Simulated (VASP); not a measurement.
The input files of a VASP run:

POSCAR:
```
Mg
1
    1.6050000000    -2.7799420000     0.0000000000
    1.6050000000     2.7799420000     0.0000000000
    0.0000000000     0.0000000000     5.2100000000
Mg
2
Direct
  0.3333330000   0.6666670000   0.2500000000
  0.6666670000   0.3333330000   0.7500000000
```

KPOINTS:
```
Automatic mesh
0
Gamma
10 10 6
0 0 0
```

### INCAR
```
SYSTEM = Mg
PREC = Accurate
ENCUT = 400
EDIFF = 1E-6
NELM = 100
ALGO = Normal
LREAL = .FALSE.
LASPH = .TRUE.
ISMEAR = 1
SIGMA = 0.1
LWAVE = .FALSE.
LCHARG = .FALSE.
ISIF = 2
METAGGA = R2SCAN
LEPSILON = .TRUE.
```

POTCAR, in this order: Mg (PBE.64 set). Program: vasp_std.

The run wrote:

File standard output:
```
 POSCAR found type information on POSCAR Mg
 POSCAR found :  1 types and       2 ions
 Reading from existing POTCAR
 Reading from existing POTCAR

 -----------------------------------------------------------------------------
|                                                                             |
|               ----> ADVICE to this user running VASP <----                  |
|                                                                             |
|     You enforced a specific xc type in the INCAR file but a different       |
|     type was found in the POTCAR file.                                      |
|     I HOPE YOU KNOW WHAT YOU ARE DOING!                                     |
|                                                                             |
 -----------------------------------------------------------------------------

 LDA part: xc-table for (None), standard interpolation
 POSCAR, INCAR and KPOINTS ok, starting setup
 WAVECAR not read
 entering main loop
       N       E                     dE             d eps       ncg     rms          rms(c)
DAV:   1    -0.586123653360E+01   -0.58612E+01   -0.11101E+03   672   0.398E+02
DAV:   2    -0.830696739279E+01   -0.24457E+01   -0.22398E+01   894   0.256E+01
DAV:   3    -0.832331758166E+01   -0.16350E-01   -0.16012E-01   972   0.305E+00
DAV:   4    -0.832337253981E+01   -0.54958E-04   -0.54957E-04   936   0.145E-01
DAV:   5    -0.832337266233E+01   -0.12252E-06   -0.12262E-06   900   0.620E-03    0.947E-01
DAV:   6    -0.826110235176E+01    0.62270E-01   -0.10408E-01   810   0.187E+00    0.700E-01
DAV:   7    -0.827777633806E+01   -0.16674E-01   -0.21607E-02   750   0.174E+00    0.212E-01
DAV:   8    -0.827819161453E+01   -0.41528E-03   -0.38538E-04   918   0.235E-01    0.222E-02
DAV:   9    -0.827817844111E+01    0.13173E-04   -0.14397E-05   810   0.287E-02    0.314E-03
DAV:  10    -0.827817776003E+01    0.68108E-06   -0.32275E-07   690   0.564E-03
   1 F= -.82781778E+01 E0= -.82774039E+01  d E =-.232169E-02

 -----------------------------------------------------------------------------
|                                                                             |
|     EEEEEEE  RRRRRR   RRRRRR   OOOOOOO  RRRRRR      ###     ###     ###     |
|     E        R     R  R     R  O     O  R     R     ###     ###     ###     |
|     E        R     R  R     R  O     O  R     R     ###     ###     ###     |
|     EEEEE    RRRRRR   RRRRRR   O     O  RRRRRR       #       #       #      |
|     E        R   R    R   R    O     O  R   R                               |
|     E        R    R   R    R   O     O  R    R      ###     ###     ###     |
|     EEEEEEE  R     R  R     R  OOOOOOO  R     R     ###     ###     ###     |
|                                                                             |
|     You have switched on METAGGA and linear-response routines. This         |
|     combination is currently not supported. If you have selected            |
|     LEPSILON=.TRUE., you can try using LCALCEPS=.TRUE. instead. In all      |
|     other cases, VASP will stop. SOOO sorry...                              |
|                                                                             |
|       ---->  I REFUSE TO CONTINUE WITH THIS SICK JOB ... BYE!!! <----       |
|                                                                             |
 -----------------------------------------------------------------------------
```

**Question.** Read the log: what went wrong, and how is it fixed?

**Answer.** The cause: LEPSILON was set with a meta-GGA. VASP stops with an error: You have switched on METAGGA and linear-response routines. This combination is currently not supported. If you have selected LEPSILON=.TRUE., you can try using LCALCEPS=.TRUE. instead. In all other cases, VASP will stop. SOOO sorry... ----> I REFUSE TO CONTINUE WITH THIS SICK JOB ... BYE!!! <---- To mend it, remove LEPSILON: Mg is a metal, so it has no finite static dielectric constant to compute, and the LCALCEPS that the message suggests doesn't help here either. For an insulator, use a GGA with LEPSILON, or finite fields (LCALCEPS) with the meta-GGA. The plain static run on this cell, without LEPSILON and METAGGA (PBE GGA, plane waves, VASP's PBE PAW potentials (set 64)) converges, and its OSZICAR ends with
```
   1 F= -.30064760E+01 E0= -.30060827E+01  d E =-.117985E-02
```

The compound is Mg in the hcp structure. The cell was not relaxed at this level.
